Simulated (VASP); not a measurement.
Calculation: PBE GGA, VASP's PBE PAW potentials (set 64) (plane waves; VASP).

The input files of a VASP run:

**INCAR**
```
# general
SYSTEM  = TiN
PREC    = Accurate
ENCUT   = 600
LREAL   = .FALSE.
LASPH   = .TRUE.

# electronic loop
EDIFF   = 1E-7
NELM    = 100
ALGO    = Normal
LMAXMIX = 4

# smearing
ISMEAR  = 1
SIGMA   = 0.1

# functional
GGA     = PE

# ions
IBRION  = 2
NSW     = 40
ISIF    = 3
EDIFFG  = -0.01
PSTRESS = 200

# output
LWAVE   = .FALSE.
LCHARG  = .FALSE.
```

**POSCAR**
```
TiN
1.0
  0.0000000000   2.1243941029   2.1243941029
  2.1243941029   0.0000000000   2.1243941029
  2.1243941029   2.1243941029   0.0000000000
Ti N
1 1
Cart
  0.0000000000   0.0000000000   0.0000000000
  2.1243941029   2.1243941029   2.1243941029
```

### KPOINTS
```
kpoints
0
Gamma
 14 14 14
0 0 0
```

POTCAR, in this order: Ti_sv N (PBE.64 set). Program: vasp_std.

Energy and stress use the plane-wave basis of the starting cell.

**Question.** What does the run give for the energy per atom (σ→0), volume per atom, band gap (on the k-mesh)?

**Answer.** 
The energy per atom (σ→0) comes out as -9.783 eV/atom and the band gap (on the k-mesh) is none (metal, semimetal or under 0.01 eV). The volume per atom is 9.00 Å³/atom.

OSZICAR:
```
...
DAV:   3    -0.195666951027E+02    0.68506E-04   -0.41927E-04  2988   0.197E-01    0.218E-02
DAV:   4    -0.195667018635E+02   -0.67608E-05   -0.11339E-04  2676   0.125E-01    0.164E-02
DAV:   5    -0.195667126425E+02   -0.10779E-04   -0.18268E-05  3864   0.427E-02    0.101E-02
DAV:   6    -0.195667134803E+02   -0.83780E-06   -0.46760E-07  2628   0.655E-03    0.993E-03
DAV:   7    -0.195667207842E+02   -0.73038E-05   -0.10530E-05  2988   0.295E-02    0.393E-03
DAV:   8    -0.195667208444E+02   -0.60185E-07   -0.22473E-06  2916   0.135E-02    0.590E-04
DAV:   9    -0.195667209342E+02   -0.89847E-07   -0.15778E-07  1984   0.286E-03
   4 F= -.17319682E+02 E0= -.17319548E+02  d E =-.777183E-01
```

The compound is TiN in the rock salt structure. This run relaxes it under an external pressure of 20 GPa. Symmetry was kept, so distortions that lower it aren't found. The electron count is odd and the run is not spin-polarised, which forces a metal.
